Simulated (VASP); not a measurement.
Level of theory: PBE GGA, VASP's PBE PAW potentials (set 64) (plane waves; VASP 6.6.1).

VASP input:

KPOINTS:
```
Automatic mesh
0
gamma
  5 5 5
0 0 0
```

**POSCAR**
```
SiMo3
4.870630
  1.0000000000   0.0000000000   0.0000000000
  0.0000000000   1.0000000000   0.0000000000
  0.0000000000   0.0000000000   1.0000000000
Si Mo
2 6
Direct
  0.5000000000   0.5000000000   0.5000000000
  0.0000000000   0.0000000000   0.0000000000
  0.0000000000   0.5000000000   0.2500000000
  0.0000000000   0.5000000000   0.7500000000
  0.2500000000   0.0000000000   0.5000000000
  0.7500000000   0.0000000000   0.5000000000
  0.5000000000   0.2500000000   0.0000000000
  0.5000000000   0.7500000000   0.0000000000
```

### INCAR
```
GGA = PE
NELM = 100
SIGMA = 0.2
ENCUT = 300
LASPH = .True.
LWAVE = .False.
ISIF = 2   ! forces and stress, cell fixed
EDIFF = 1E-6
PREC = Accurate
LCHARG = .False.
LMAXMIX = 4
LREAL = .False.
SYSTEM = SiMo3
ALGO = Normal
ISMEAR = 0
```

POTCAR, in this order: Si Mo_sv (PBE.64 set). Program: vasp_std.

Output of the run:

**OUTCAR**
```
 ion  position               nearest neighbor table
   1  0.500  0.500  0.500-   3 2.72   4 2.72   5 2.72   6 2.72   7 2.72   8 2.72   7 2.72   8 2.72
                             5 2.72   6 2.72   3 2.72   4 2.72
   2  0.000  0.000  0.000-   3 2.72   4 2.72   5 2.72   6 2.72   7 2.72   8 2.72   5 2.72   6 2.72
                             3 2.72   4 2.72   7 2.72   8 2.72
   3  0.000  0.500  0.250-   4 2.44   4 2.44   1 2.72   2 2.72   2 2.72   1 2.72   8 2.98   5 2.98
                             6 2.98   5 2.98   6 2.98   7 2.98   7 2.98   8 2.98
   4  0.000  0.500  0.750-   3 2.44   3 2.44   1 2.72   2 2.72   2 2.72   1 2.72   8 2.98   5 2.98
                             6 2.98   5 2.98   6 2.98   7 2.98   7 2.98   8 2.98
   5  0.250  0.000  0.500-   6 2.44   6 2.44   1 2.72   2 2.72   1 2.72   2 2.72   8 2.98   4 2.98
                             7 2.98   8 2.98   3 2.98   3 2.98   4 2.98   7 2.98
   6  0.750  0.000  0.500-   5 2.44   5 2.44   1 2.72   2 2.72   1 2.72   2 2.72   8 2.98   4 2.98
                             7 2.98   8 2.98   3 2.98   3 2.98   4 2.98   7 2.98
   7  0.500  0.250  0.000-   8 2.44   8 2.44   1 2.72   1 2.72   2 2.72   2 2.72   3 2.98   4 2.98
                             5 2.98   6 2.98   5 2.98   6 2.98   3 2.98   4 2.98
   8  0.500  0.750  0.000-   7 2.44   7 2.44   1 2.72   1 2.72   2 2.72   2 2.72   3 2.98   4 2.98
                             5 2.98   6 2.98   5 2.98   6 2.98   3 2.98   4 2.98
  LATTYP: Found a simple cubic cell.
 ALAT       =     4.8706300000
 Subroutine PRICEL returns:
 Original cell was already a primitive cell.
 Subroutine GETGRP returns: Found 48 space group operations
The static configuration has the point symmetry T_h .
 The point group associated with its full space group is O_h .
The dynamic configuration has the point symmetry T_h .
...
```

### OSZICAR
```
       N       E                     dE             d eps       ncg     rms          rms(c)
DAV:   1     0.806140395443E+03    0.80614E+03   -0.42874E+04  1188   0.115E+03
DAV:   2    -0.459196828286E+02   -0.85206E+03   -0.82790E+03  1233   0.432E+02
DAV:   3    -0.823630395286E+02   -0.36443E+02   -0.35564E+02  1433   0.784E+01
DAV:   4    -0.830247181847E+02   -0.66168E+00   -0.65604E+00  1344   0.893E+00
DAV:   5    -0.830375846931E+02   -0.12867E-01   -0.12839E-01  1315   0.119E+00    0.430E+01
DAV:   6    -0.793773421917E+02    0.36602E+01   -0.13449E+01  1222   0.168E+01    0.124E+01
DAV:   7    -0.790924297847E+02    0.28491E+00   -0.89020E-01  1392   0.411E+00    0.347E+00
DAV:   8    -0.790428728594E+02    0.49557E-01   -0.12020E-01  1245   0.116E+00    0.557E-01
DAV:   9    -0.790419407478E+02    0.93211E-03   -0.66726E-03  1336   0.276E-01    0.297E-01
DAV:  10    -0.790418982062E+02    0.42542E-04   -0.63899E-04  1402   0.150E-01    0.117E-01
DAV:  11    -0.790419100945E+02   -0.11888E-04   -0.28112E-05  1320   0.283E-02    0.233E-02
DAV:  12    -0.790419047700E+02    0.53245E-05   -0.11399E-05  1274   0.195E-02    0.382E-03
DAV:  13    -0.790419045822E+02    0.18777E-06   -0.19889E-07   784   0.204E-03
   1 F= -.79041905E+02 E0= -.79011483E+02  d E =-.608432E-01
```

OUTCAR:
```
------------------------ aborting loop because EDIFF is reached ----------------------------------------
  FORCE on cell =-STRESS in cart. coord.  units (eV):
  Direction    XX          YY          ZZ          XY          YZ          ZX
  --------------------------------------------------------------------------------------
  Total        3.8222119      3.8222119      3.8222119      0.0000000      0.0000000      0.0000000
  in kB       52.9992752     52.9992752     52.9992752      0.0000000      0.0000000      0.0000000
  external PRESSURE =      52.9992752 kB  Pullay stress =       0.0000000 kB
  volume of cell :      115.55
      direct lattice vectors                 reciprocal lattice vectors
     4.870630000  0.000000000  0.000000000     0.205312249  0.000000000  0.000000000
     0.000000000  4.870630000  0.000000000     0.000000000  0.205312249  0.000000000
     0.000000000  0.000000000  4.870630000     0.000000000  0.000000000  0.205312249
 POSITION                                       TOTAL-FORCE (eV/Angst)
 -----------------------------------------------------------------------------------
      2.43532      2.43532      2.43532        -0.000000     -0.000000     -0.000000
      0.00000      0.00000      0.00000        -0.000000     -0.000000     -0.000000
      0.00000      2.43532      1.21766        -0.000000     -0.000000     -0.000000
      0.00000      2.43532      3.65297        -0.000000      0.000000     -0.000000
      1.21766      0.00000      2.43532        -0.000000      0.000000      0.000000
      3.65297      0.00000      2.43532         0.000000     -0.000000      0.000000
      2.43532      1.21766      0.00000        -0.000000     -0.000000     -0.000000
      2.43532      3.65297      0.00000         0.000000      0.000000     -0.000000
 -----------------------------------------------------------------------------------
    total drift:                                0.000000      0.000000     -0.000000
  FREE ENERGIE OF THE ION-ELECTRON SYSTEM (eV)
  ---------------------------------------------------
  free  energy   TOTEN  =       -79.0419045822 eV

  energy  without entropy=      -78.9810614099  energy(sigma->0) =      -79.01148300
```
(Selected blocks of OUTCAR.)

At this cut-off the stress carries a Pulay error, which pulls relaxed volumes low.

The structure comes from a computed database's SiMo3 entry; how it stands against other phases isn't given here. The cell was scaled from that entry's and not relaxed at this level: it is compressed, hence the pressure of +53 kB.
